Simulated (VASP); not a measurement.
```
KLaS2
1.0
    2.12197     1.22512     7.23409
   -2.12197     1.22512     7.23409
    0.00000    -2.45024     7.23409
K La S
1 1 2
Cartesian
  0.00000   0.00000  10.85114
  0.00000   0.00000   0.00000
  0.00000   0.00000  15.98211
  0.00000   0.00000   5.72017
```

Computed with PBEsol GGA, VASP's PBE PAW potentials (set 64) (plane waves; VASP). Numerical set-up: 400 eV cut-off, Gaussian smearing of 0.050 eV, potentials K_sv La S.

Task: Give the energies of bands 11 to 19 at the high-symmetry points, in eV from the valence-band maximum.

Result: 
```
band      Γ      T     H2      L     S0      F
----  -----  -----  -----  -----  -----  -----
11    -2.29  -1.80  -1.54  -2.09  -1.56  -2.35
12    -1.47  -1.41  -1.49  -1.19  -1.43  -1.25
13    -1.47  -1.41  -1.27  -1.10  -1.30  -1.05
14    -0.20  -0.98  -0.89  -1.01  -0.85  -0.88
15     0.00  -0.12  -0.79  -0.55  -0.82  -0.30
16     0.00  -0.12  -0.36  -0.30  -0.36  -0.23
17     3.74   3.73   3.38   3.09   3.40   2.54
18     3.77   3.84   3.66   3.87   3.74   3.86
19     3.86   3.89   3.81   3.94   3.75   3.95
```

The gap is indirect, 2.54 eV, from the valence maximum at Γ to the conduction minimum at F.

The structure comes from a computed database's KLaS2 entry (R-3m); how it stands against other phases isn't given here. It was relaxed first.
